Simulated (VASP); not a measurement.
```
CELL_PARAMETERS angstrom
      4.06980     0.00000     0.00000
      0.00000     4.06980     0.00000
      0.00000     0.00000     4.06980
ATOMIC_POSITIONS crystal
  Tl 0.00000 0.00000 0.00000
  Br 0.50000 0.50000 0.50000
```

The base run (VASP): PBE GGA, plane waves, VASP's PBE PAW potentials (set 64). Settings: 400 eV cut-off, 6×6×6 Γ-centred mesh, Gaussian smearing of 0.050 eV, potentials Tl_d Br.

The base run took about 6 core-seconds. Times come from single runs on busy shared machines, so they are rough: good to a factor of about 2.

Pressures at a finite cut-off, here 400 eV in the base run, hold a Pulay part. The rows at 520 and 800 eV with unchanged potentials show how the pressure moves with the cut-off.

| setting | cost over the base run | electronic steps | bands | pressure (GPa) |
|---|---|---|---|---|
| ENCUT = 520, POTCAR Tl Br (PBE.64 set) | within a factor of 2 | 12 | 9 | -0.61 |
| base run | reference | 12 | 14 | -0.31 |
| ENCUT = 520 | within a factor of 2 | 12 | 14 | -0.27 |
| ENCUT = 800 | about 3 times | 12 | 14 | -0.24 |

Left out are runs that failed, have no time on record or changed the cell.

The compound is TlBr in the CsCl type structure. The cell was not relaxed at this level.
